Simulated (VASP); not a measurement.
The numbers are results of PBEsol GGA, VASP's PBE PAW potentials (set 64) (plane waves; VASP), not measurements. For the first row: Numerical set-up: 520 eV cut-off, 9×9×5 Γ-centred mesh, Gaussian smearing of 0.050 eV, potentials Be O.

| system | energy (eV/atom) |
|---|---|
| BeO (wurtzite) | -7.4128 |
| Be atom | -0.0227 |
| O atom | -1.8454 |

Atoms are spin-polarised in a large box without symmetry, with the spin fixed by Hund's rule, and may not be in the lowest state of each functional; no zero-point energy is added.

Question: What is the cohesive energy per atom of BeO?

Answer: The references average (2×(-0.0227) + 2×(-1.8454))/4 = -0.9340 eV, so the cohesive energy is -0.9340 − (-7.4128) = 6.479 eV/atom. Measured: 6.190 eV/atom at 0 K (as given by CRC Handbook of Chemistry and Physics, Standard Thermodynamic Properties of Chemical Substances; atomisation enthalpy at 298 K (6.129) less the gas atoms' H298-H0 (0.067), plus the solid's thermal (0.015) and zero-point (0.112) energy from a Debye model with theta = 1156 K fitted to S(298) = 13.8 J/(mol K); atoms in their measured spin-orbit ground levels; the uncertainty is an estimate of this correction alone).
